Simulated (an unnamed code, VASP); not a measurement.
RbVS3 in VASP and in the unnamed code

```
Rb V S
1.0
     4.70930    0.00000    0.00000
     0.00000    4.70930    0.00000
     0.00000    0.00000    4.70930
Rb V S
1 1 3
Direct
  0.50000 0.50000 0.50000
  0.00000 0.00000 0.00000
  0.50000 0.00000 0.00000
  0.00000 0.50000 0.00000
  0.00000 0.00000 0.50000
```

Alike in both runs: task relaxation of cell and atoms; functional PBE; k mesh 8 × 8 × 8; occupations gaussian, width 0.1 eV; no spin polarisation.

|  | VASP | unnamed code |
| --- | --- | --- |
| version | VASP 6.6.1 | unnamed code |
| potentials or method | VASP PAW PBE potentials, release 64 (Rb_sv, V_sv, S) | scalar-relativistic, plane waves, PAW |
| plane-wave cutoff (eV) | 600 | 420 |
| valence electrons in the cell | 40 | 40 |

|  | VASP | unnamed code | unnamed code less VASP |
| --- | --- | --- | --- |
| gap on the k mesh at the Fermi level, each at its own relaxed structure (eV) | none | none | - |
| relaxed volume (Å³/atom) | 21.06 | 21.05 | -0.016 |
| relaxed cell length with the largest relative difference (Å) | 4.722 | 4.721 | -0.0012 |

A gap of «none» marks a metal or a gap that the smearing closes.

Caveats: the run has no spin polarisation.

Run times:

- unnamed code: 23 s of wall time on 1 thread of an Arm Neoverse V1, started by `dft run input.yaml --threads 1 --pin off --max-ram 2048MiB --backend cpu --events-out ev --progress --plain --runs-dir out`.

Each time is that of a single run on a host shared with other jobs, which can slow it. The unnamed code's time covers its whole relaxation, of 4 steps. The unnamed code was a development build.
